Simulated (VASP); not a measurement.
Level of theory: RPBE GGA, VASP's PBE PAW potentials (set 64) (plane waves; VASP 6.6.1).

Input for VASP

File KPOINTS:
```
Automatic mesh
0
Gamma
  10 10 10
0 0 0
```

POSCAR:
```
EuO
1
    0.0000000000     2.5183615300     2.5183615300
    2.5183615300     0.0000000000     2.5183615300
    2.5183615300     2.5183615300     0.0000000000
Eu O
1 1
Direct
  0.0000000000   0.0000000000   0.0000000000
  0.5000000000   0.5000000000   0.5000000000
```

**INCAR**
```
SYSTEM = EuO
PREC = Accurate
ENCUT = 520
EDIFF = 1E-7
NELM = 100
ALGO = Normal
LREAL = .FALSE.
LASPH = .TRUE.
ISMEAR = -5
GGA = RP
LMAXMIX = 6
LWAVE = .FALSE.
LCHARG = .TRUE.
LORBIT = 11
NEDOS = 601
ISIF = 2
```

POTCAR, in this order: Eu_2 O (PBE.64 set). Program: vasp_std.

Output of the run:

File OUTCAR:
```
 ion  position               nearest neighbor table
   1  0.000  0.000  0.000-   2 2.52   2 2.52   2 2.52   2 2.52   2 2.52   2 2.52
   2  0.500  0.500  0.500-   1 2.52   1 2.52   1 2.52   1 2.52   1 2.52   1 2.52
  LATTYP: Found a face centered cubic cell.
 ALAT       =     5.0367230600
 Subroutine PRICEL returns:
 Original cell was already a primitive cell.
 Subroutine GETGRP returns: Found 48 space group operations
The static configuration has the point symmetry O_h .
The dynamic configuration has the point symmetry O_h .
 Subroutine INISYM returns: Found 48 space group operations
 Subroutine IBZKPT returns following result:
 Found     47 irreducible k-points:

 Following reciprocal coordinates:
            Coordinates               Weight
  0.000000  0.000000  0.000000      1.000000
  0.100000  0.000000  0.000000      8.000000
  0.200000  0.000000  0.000000      8.000000
  0.300000  0.000000  0.000000      8.000000
  0.400000  0.000000  0.000000      8.000000
  0.500000  0.000000  0.000000      4.000000
  0.100000  0.100000  0.000000      6.000000
  0.200000  0.100000  0.000000     24.000000
  0.300000  0.100000  0.000000     24.000000
  0.400000  0.100000  0.000000     24.000000
  0.500000  0.100000  0.000000     24.000000
 -0.400000  0.100000  0.000000     24.000000
 -0.300000  0.100000  0.000000     24.000000
 -0.200000  0.100000  0.000000     24.000000
 -0.100000  0.100000  0.000000     12.000000
  0.200000  0.200000  0.000000      6.000000
  0.300000  0.200000  0.000000     24.000000
  0.400000  0.200000  0.000000     24.000000
  0.500000  0.200000  0.000000     24.000000
 -0.400000  0.200000  0.000000     24.000000
 -0.300000  0.200000  0.000000     24.000000
 -0.200000  0.200000  0.000000     12.000000
  0.300000  0.300000  0.000000      6.000000
  0.400000  0.300000  0.000000     24.000000
...
```

### OSZICAR
```
       N       E                     dE             d eps       ncg     rms          rms(c)
DAV:   1     0.927996267384E+02    0.92800E+02   -0.62344E+03  1082   0.120E+03
DAV:   2    -0.526821678627E+01   -0.98068E+02   -0.91912E+02  1568   0.334E+02
DAV:   3    -0.141567787740E+02   -0.88886E+01   -0.87712E+01  1616   0.956E+01
DAV:   4    -0.142955629767E+02   -0.13878E+00   -0.13843E+00  1676   0.105E+01
DAV:   5    -0.142961826078E+02   -0.61963E-03   -0.61954E-03  1483   0.616E-01    0.154E+01
DAV:   6    -0.124403962270E+02    0.18558E+01   -0.13120E+01  1645   0.294E+01    0.155E+01
DAV:   7    -0.123588717541E+02    0.81524E-01   -0.53959E-01  1573   0.704E+00    0.924E+00
DAV:   8    -0.123856003132E+02   -0.26729E-01   -0.82911E-02  1603   0.395E+00    0.613E-01
DAV:   9    -0.123857710793E+02   -0.17077E-03   -0.41017E-03  1322   0.598E-01    0.111E-01
DAV:  10    -0.123867795746E+02   -0.10085E-02   -0.13177E-03  1130   0.375E-01    0.107E-01
DAV:  11    -0.123868073890E+02   -0.27814E-04   -0.93285E-05  1624   0.115E-01    0.459E-02
DAV:  12    -0.123868185015E+02   -0.11112E-04   -0.35523E-05  1154   0.565E-02    0.251E-03
DAV:  13    -0.123868188299E+02   -0.32838E-06   -0.16276E-06  1501   0.140E-02    0.150E-03
DAV:  14    -0.123868189853E+02   -0.15539E-06   -0.16397E-07  1233   0.389E-03    0.594E-04
DAV:  15    -0.123868190019E+02   -0.16602E-07   -0.41217E-08   646   0.238E-03
   1 F= -.12386819E+02 E0= -.12386819E+02  d E =0.000000E+00
```

OUTCAR:
```
------------------------ aborting loop because EDIFF is reached ----------------------------------------
  FORCE on cell =-STRESS in cart. coord.  units (eV):
  Direction    XX          YY          ZZ          XY          YZ          ZX
  --------------------------------------------------------------------------------------
  Total        0.0022535      0.0022535      0.0022535      0.0000000      0.0000000     -0.0000000
  in kB        0.1130265      0.1130265      0.1130265      0.0000000      0.0000000     -0.0000000
  external PRESSURE =       0.1130265 kB  Pullay stress =       0.0000000 kB
  volume of cell :       31.94
      direct lattice vectors                 reciprocal lattice vectors
     0.000000000  2.518361530  2.518361530    -0.198541788  0.198541788  0.198541788
     2.518361530  0.000000000  2.518361530     0.198541788 -0.198541788  0.198541788
     2.518361530  2.518361530  0.000000000     0.198541788  0.198541788 -0.198541788
  FREE ENERGIE OF THE ION-ELECTRON SYSTEM (eV)
  ---------------------------------------------------
  free  energy   TOTEN  =       -12.3868190019 eV

  energy  without entropy=      -12.3868190019  energy(sigma->0) =      -12.38681900

 total charge

# of ion       s       p       d       tot
------------------------------------------
    1        0.312   6.813   0.869   7.994
    2        1.560   3.441   0.000   5.000
--------------------------------------------------
tot          1.871  10.254   0.869  12.994
```
(Selected blocks of OUTCAR.)

The 4f electrons are frozen in the core of the lanthanide potential, so 4f levels, which can set the real gap, and their magnetism are missing.

The compound is EuO in the rock salt structure. It was relaxed first, which changed the volume by -6 %.
